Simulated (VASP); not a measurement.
# Sb in VASP: a series of runs

One slab, Sb, is run at these levels: LDA; tasks: single point.

Program: VASP 6.6.1. These are calculated values, not measurements. Logs are shortened: lines on timing, memory, paths and dates and some standing lists are left out, and cuts for length are marked.

## (1) The cell of the first run

The cell holds a slab with vacuum, 2 atoms: a = 3.939 Å, b = 3.939 Å, c = 26.400 Å, α = 90.00°, β = 90.00°, γ = 120.00°.

The cell was built by a generator and needn't be a form met in nature.

## (2) Single point, LDA (biaxial strain -2%)

INCAR

```
SYSTEM = Sb
PREC     = Accurate       ! precision mode
ENCUT    = 520            ! plane-wave cutoff, eV
EDIFF    = 1E-6           ! SCF threshold, eV
ISMEAR   = 0              ! smearing method
SIGMA    = 0.01           ! smearing width, eV
LREAL    = .FALSE.        ! projectors in reciprocal space
LASPH    = .TRUE.         ! aspherical terms in the spheres
NELM     = 80             ! most SCF steps
ALGO     = Normal         ! electronic algorithm
ISIF     = 2              ! what is computed and relaxed
LWAVE    = .FALSE.        ! write WAVECAR
LCHARG   = .FALSE.        ! write CHGCAR
LDIPOL   = .TRUE.       
IDIPOL   = 3            
DIPOL    = 0.5 0.5 0.500
NBANDS   = 12             ! bands
LUSENCCL = .FALSE.
```

KPOINTS

```
Automatic mesh
0
G
  6 6 1
  0 0 0
```

POSCAR

```
Sb
1.0
    3.9387743527      0.0000000000      0.0000000000
   -1.9693871764      3.4110786492      0.0000000000
    0.0000000000      0.0000000000     26.4000000000
Sb
2
Direct
    0.3333333333      0.6666666667      0.4687919964
    0.6666666667      0.3333333333      0.5312080036
```

Potentials or basis: VASP PAW LDA potentials, release 64 (Sb).

Command:

```
cat potpaw_LDA.64/Sb/POTCAR > POTCAR
mpirun -np 1 vasp_std > vasp.out
```

OUTCAR:

```text
SYSTEM = Sb
   PREC = Accurate
   ENCUT = 520
   EDIFF = 1E-6
   ISMEAR = 0
   LREAL = .FALSE.
   LASPH = .TRUE.
   NELM = 80
   ISIF = 2

 ion  position               nearest neighbor table
   1  0.333  0.667  0.469-   2 2.81   2 2.81   2 2.81
   2  0.667  0.333  0.531-   1 2.81   1 2.81   1 2.81

  LATTYP: Found a hexagonal cell.
 ALAT       =     3.9387743527
 C/A-ratio  =     6.7025926433

  Lattice vectors:

 A1 = (   3.9387743527,   0.0000000000,   0.0000000000)
 A2 = (  -1.9693871764,   3.4110786492,   0.0000000000)
 A3 = (   0.0000000000,   0.0000000000,  26.4000000000)

Analysis of symmetry for initial positions (statically):
=====================================================================
 Subroutine PRICEL returns:
 Original cell was already a primitive cell.

 Routine SETGRP: Setting up the symmetry group for a
 hexagonal supercell.

 Subroutine GETGRP returns: Found 12 space group operations
 (whereof 12 operations were pure point group operations)
 out of a pool of 24 trial point group operations.

The static configuration has the point symmetry D_3d.

Analysis of symmetry for dynamics (positions and initial velocities):
=====================================================================
 Subroutine PRICEL returns:
 Original cell was already a primitive cell.

 Routine SETGRP: Setting up the symmetry group for a
 hexagonal supercell.

 Subroutine GETGRP returns: Found 12 space group operations
 (whereof 12 operations were pure point group operations)
 out of a pool of 24 trial point group operations.

The dynamic configuration has the point symmetry D_3d.

 Subroutine INISYM returns: Found 12 space group operations
 (whereof 12 operations are pure point group operations),
 and found     1 'primitive' translations

----------------------------------------------------------------------------------------

                                     Primitive cell

  volume of cell :     354.6964

  direct lattice vectors                    reciprocal lattice vectors
     3.938774353  0.000000000  0.000000000     0.253886085  0.146581200 -0.000000000
    -1.969387176  3.411078649  0.000000000     0.000000000  0.293162399  0.000000000
     0.000000000  0.000000000 26.400000000     0.000000000 -0.000000000  0.037878788

  length of vectors
     3.938774353  3.938774353 26.400000000     0.293162399  0.293162399  0.037878788

  position of ions in fractional coordinates (direct lattice)
     0.333333333  0.666666667  0.468791996
     0.666666667  0.333333333  0.531208004
[... 75 lines left out ...]
   EFERMI_NEDOS =   21; number of points for ismear=-14 and -15
   IALGO  =     38    algorithm
   IMIX   =      4    mixing-type and parameters
     AMIX     =   0.40;   BMIX     =  1.00
     AMIX_MAG =   1.60;   BMIX_MAG =  1.00
  volume/ion in A,a.u.               =     177.35      1196.80
  Fermi-wavevector in a.u.,A,eV,Ry     =   0.498260  0.941575  3.377822  0.248263
  Thomas-Fermi vector in A             =   1.505157
   LORBIT       =      0    0 simple, 1 ext, 2 COOP (PROOUT), +10 PAW based schemes
   GGA     = CA    functional components
   LHFCALC =     F    Hartree Fock is set to
   AEXX    =    0.0000 exact exchange contribution
   IVDW    =     0    specifies the selected vdW correction
   LEPSILON=     F    determine dielectric tensor
   LRPA    =     F    only Hartree local field effects (RPA)
 non-spin polarized calculation
 Gauss-broadening in eV      SIGMA  =   0.01
  energy-cutoff  :      520.00
  volume of cell :      354.70
 maximum number of plane-waves:      9633
 NGX is ok and might be reduce to    30
   NGX = 15   NGY = 15   NGZ = 99

 number of electron      10.0000001 magnetization

 dipolmoment           0.000000      0.000000     -0.000000 electrons x Angstroem

 Free energy of the ion-electron system (eV)
  ---------------------------------------------------
  ext. energy  EPLUGINS =         0.00000000
  ---------------------------------------------------
  free energy    TOTEN  =        -9.08987888 eV

  energy without entropy =       -9.08987888  energy(sigma->0) =       -9.08987888

 E-fermi :  -2.6771     XC(G=0):  -2.1827

 val. band max:       -2.7814019701   @ k =   0.0000   0.0000   0.0000
 cond. band min:      -1.8782206467   @ k =   0.3333   0.0000   0.0000
 fundamental gap:      0.9031813234
 Fermi energy:        -2.6770701572

 k-point     1 :       0.0000    0.0000    0.0000
  band No.  band energies     occupation
      1     -14.9913      2.00000
      2      -9.5907      2.00000
      3      -3.9804      2.00000
      4      -2.7814      2.00000
      5      -2.7814      2.00000
      6      -1.0008      0.00000
      7       0.0601      0.00000
      8       0.0601      0.00000
      9       1.2985      0.00000
     10       1.6796      0.00000
     11       2.1117      0.00000
     12       2.3658      0.00000
[... 76 lines left out ...]
 k-point     7 :       0.3333    0.3333    0.0000
  band No.  band energies     occupation
      1     -11.7389      2.00000
      2     -11.7389      2.00000
      3      -6.9869      2.00000
      4      -5.0166      2.00000
      5      -5.0166      2.00000
      6      -1.8449      0.00000
      7       0.5880      0.00000
      8       0.5880      0.00000
      9       3.5031      0.00000
     10       4.6602      0.00000
     11       4.6602      0.00000
     12       5.0604      0.00000

------------------------ aborting loop because EDIFF is reached ----------------------------------------

 vacuum level on the upper side and lower side of the slab       (xc-potential included)        -0.007        -0.007

  FORCE on cell =-STRESS in cart. coord.  units (eV):
  Direction    XX          YY          ZZ          XY          YZ          ZX
  --------------------------------------------------------------------------------------
  -------------------------------------------------------------------------------------
  Total        0.9257924      0.9257924      0.2661550     -0.0000000     -0.0000000     -0.0000000
  in kB        4.1818404      4.1818404      1.2022326     -0.0000000     -0.0000000     -0.0000000
  external PRESSURE =       3.1886378 kB  Pullay stress =       0.0000000 kB

 VOLUME and BASIS-vectors are now :
 -----------------------------------------------------------------------------
  energy-cutoff  :      520.00
  volume of cell :      354.70
      direct lattice vectors                 reciprocal lattice vectors
     3.938774353  0.000000000  0.000000000     0.253886085  0.146581200 -0.000000000
    -1.969387176  3.411078649  0.000000000     0.000000000  0.293162399  0.000000000
     0.000000000  0.000000000 26.400000000     0.000000000 -0.000000000  0.037878788

 POSITION                                       TOTAL-FORCE (eV/Angst)
 -----------------------------------------------------------------------------------
     -0.00000      2.27405     12.37611         0.000000     -0.000000     -0.162826
      1.96939      1.13703     14.02389        -0.000000      0.000000      0.162826
 -----------------------------------------------------------------------------------
    total drift:                                0.000000     -0.000000      0.000000

  FREE ENERGIE OF THE ION-ELECTRON SYSTEM (eV)
  ---------------------------------------------------
  free  energy   TOTEN  =        -9.0898788800 eV

  energy  without entropy=       -9.0898788800  energy(sigma->0) =       -9.08987888

 vacuum level on the upper side and lower side of the slab         1.952         1.952
```

Run time: 15 s. Hardware: 1 × NVIDIA H100 80GB with 1 thread of Intel Xeon Platinum 8481C at 2.70GHz (Sapphire Rapids), shared host; peak memory 1.3 GiB.

What came out:

* Free energy: -9.0899 eV
* Largest force: 0.163 eV/Å
* Band gap on the k mesh: 0.90 eV, indirect (least direct gap 1.78 eV)

Forces on the atoms (eV/Å):
```
Sb   0.000  0.000 -0.163
Sb   0.000  0.000  0.163
```

Levels at points of the mesh, in eV from the valence-band top:
| k point | band 3 | band 4 | band 5 | band 6 | band 7 | band 8 |
| --- | --- | --- | --- | --- | --- | --- |
| (0.00, 0.00, 0.00) | -1.20 | 0.00 | 0.00 | 1.78 | 2.84 | 2.84 |
| (0.50, 0.00, 0.00) | -3.51 | -1.97 | -1.83 | 1.41 | 2.00 | 3.51 |

Caveat: spin-orbit coupling is left out, which moves the levels of the heavy elements.

## (3) Single point, LDA (biaxial strain -1%)

INCAR

```
ALGO = Normal ; DIPOL = 0.5 0.5 0.500
EDIFF = 1E-6 ; ENCUT = 520
GGA = CA ; IDIPOL = 3
ISIF = 2 ; ISMEAR = 0
LASPH = True ; LCHARG = False
LDIPOL = True ; LREAL = False
LUSENCCL = False ; LWAVE = False
NBANDS = 12 ; NELM = 80
PREC = Accurate ; SIGMA = 0.01
```

KPOINTS

```
k-points
0
Gamma
  6 6 1
```

POSCAR

```
Sb
1.0
    3.9789659277      0.0000000000      0.0000000000
   -1.9894829639      3.4458855742      0.0000000000
    0.0000000000      0.0000000000     26.4000000000
Sb
2
Direct
    0.3333333333      0.6666666667      0.4690808626
    0.6666666667      0.3333333333      0.5309191374
```

Potentials or basis: VASP PAW LDA potentials, release 64 (Sb).

Command:

```
cat potpaw_LDA.64/Sb/POTCAR > POTCAR
mpirun -np 1 vasp_std > vasp.out
```

OUTCAR:

```text
EDIFF = 1E-6
   ENCUT = 520
   GGA = CA
   ISIF = 2
   ISMEAR = 0
   LASPH = True
   LREAL = False
   NELM = 80
   PREC = Accurate

 ion  position               nearest neighbor table
   1  0.333  0.667  0.469-   2 2.82   2 2.82   2 2.82
   2  0.667  0.333  0.531-   1 2.82   1 2.82   1 2.82

  LATTYP: Found a hexagonal cell.
 ALAT       =     3.9789659277
 C/A-ratio  =     6.6348896873

  Lattice vectors:

 A1 = (   3.9789659277,   0.0000000000,   0.0000000000)
 A2 = (  -1.9894829639,   3.4458855742,   0.0000000000)
 A3 = (   0.0000000000,   0.0000000000,  26.4000000000)

Analysis of symmetry for initial positions (statically):
=====================================================================
 Subroutine PRICEL returns:
 Original cell was already a primitive cell.

 Routine SETGRP: Setting up the symmetry group for a
 hexagonal supercell.

 Subroutine GETGRP returns: Found 12 space group operations
 (whereof 12 operations were pure point group operations)
 out of a pool of 24 trial point group operations.

[... 165 lines left out ...]
      7      -0.1026      0.00000
      8      -0.1026      0.00000
      9       1.2663      0.00000
     10       1.6458      0.00000
     11       2.0955      0.00000
     12       2.3691      0.00000
[... 76 lines left out ...]
 k-point     7 :       0.3333    0.3333    0.0000
  band No.  band energies     occupation
      1     -11.7987      2.00000
      2     -11.7987      2.00000
      3      -6.9955      2.00000
      4      -5.0356      2.00000
      5      -5.0356      2.00000
      6      -1.8238      0.00000
      7       0.5421      0.00000
      8       0.5421      0.00000
      9       3.4522      0.00000
     10       4.4558      0.00000
     11       4.4558      0.00000
     12       4.8531      0.00000

------------------------ aborting loop because EDIFF is reached ----------------------------------------

 vacuum level on the upper side and lower side of the slab       (xc-potential included)        -0.007        -0.007

  FORCE on cell =-STRESS in cart. coord.  units (eV):
  Direction    XX          YY          ZZ          XY          YZ          ZX
  --------------------------------------------------------------------------------------
  -------------------------------------------------------------------------------------
  Total        0.5061204      0.5061204      0.2573016     -0.0000000      0.0000000     -0.0000000
  in kB        2.2402136      2.2402136      1.1388805     -0.0000000      0.0000000     -0.0000000
  external PRESSURE =       1.8731025 kB  Pullay stress =       0.0000000 kB

 VOLUME and BASIS-vectors are now :
 -----------------------------------------------------------------------------
  energy-cutoff  :      520.00
  volume of cell :      361.97
      direct lattice vectors                 reciprocal lattice vectors
     3.978965928  0.000000000  0.000000000     0.251321579  0.145100581 -0.000000000
    -1.989482964  3.445885574  0.000000000     0.000000000  0.290201163  0.000000000
     0.000000000  0.000000000 26.400000000     0.000000000 -0.000000000  0.037878788

 POSITION                                       TOTAL-FORCE (eV/Angst)
 -----------------------------------------------------------------------------------
     -0.00000      2.29726     12.38373         0.000000      0.000000     -0.158607
      1.98948      1.14863     14.01627         0.000000      0.000000      0.158607
 -----------------------------------------------------------------------------------
    total drift:                               -0.000000      0.000000      0.000000

  FREE ENERGIE OF THE ION-ELECTRON SYSTEM (eV)
  ---------------------------------------------------
  free  energy   TOTEN  =        -9.1019712328 eV

  energy  without entropy=       -9.1019712328  energy(sigma->0) =       -9.10197123

 vacuum level on the upper side and lower side of the slab         1.912         1.912
```

OSZICAR:

```text
N       E                     dE             d eps       ncg     rms          rms(c)
DAV:   1     0.573511517935E+02    0.57351E+02   -0.26800E+03   168   0.526E+02
DAV:   2    -0.385007142408E+01   -0.61201E+02   -0.56988E+02   268   0.877E+01
DAV:   3    -0.910380375557E+01   -0.52537E+01   -0.52246E+01   232   0.327E+01
[... 11 lines left out ...]
DAV:  15    -0.910195636029E+01   -0.20686E-04   -0.14383E-06   208   0.252E-03    0.465E-04
DAV:  16    -0.910196566391E+01   -0.93036E-05   -0.25559E-07   192   0.114E-03    0.457E-04
DAV:  17    -0.910196934556E+01   -0.36817E-05   -0.78772E-08   196   0.670E-04    0.135E-04
DAV:  18    -0.910197081697E+01   -0.14714E-05   -0.30589E-08   180   0.364E-04    0.912E-05
DAV:  19    -0.910197123285E+01   -0.41588E-06   -0.82742E-09   160   0.209E-04
   1 F= -.91019712E+01 E0= -.91019712E+01  d E =-.179636E-45
```

stdout:

```text
[vt-gpu-oh-0:06058] opal_ifinit: socket() failed with errno=97
 Offloading initialized ...    1 GPUs detected
 POSCAR found type information on POSCAR Sb
 POSCAR found :  1 types and       2 ions
 scaLAPACK will be used selectively (only on CPU)
 LDA part: xc-table for (Slater(with rela. corr.)+CA(PZ))
 , standard interpolation
 POSCAR, INCAR and KPOINTS ok, starting setup
 FFT: planning ... GRIDC
 FFT: planning ... GRID_SOFT
 FFT: planning ... GRID
 WAVECAR not read
 entering main loop
```

It took 8.4 s on 1 × NVIDIA H100 80GB with 1 thread of Intel Xeon Platinum 8481C at 2.70GHz (Sapphire Rapids), shared host; peak memory 1.3 GiB.

Results:

- Free energy: -9.1020 eV
- Largest force: 0.159 eV/Å
- Band gap on the k mesh: 1.03 eV, indirect (least direct gap 1.72 eV)

Forces on the atoms (eV/Å):
```
Sb   0.000  0.000 -0.159
Sb   0.000  0.000  0.159
```

Caveat: spin-orbit coupling is left out, which moves the levels of the heavy elements.
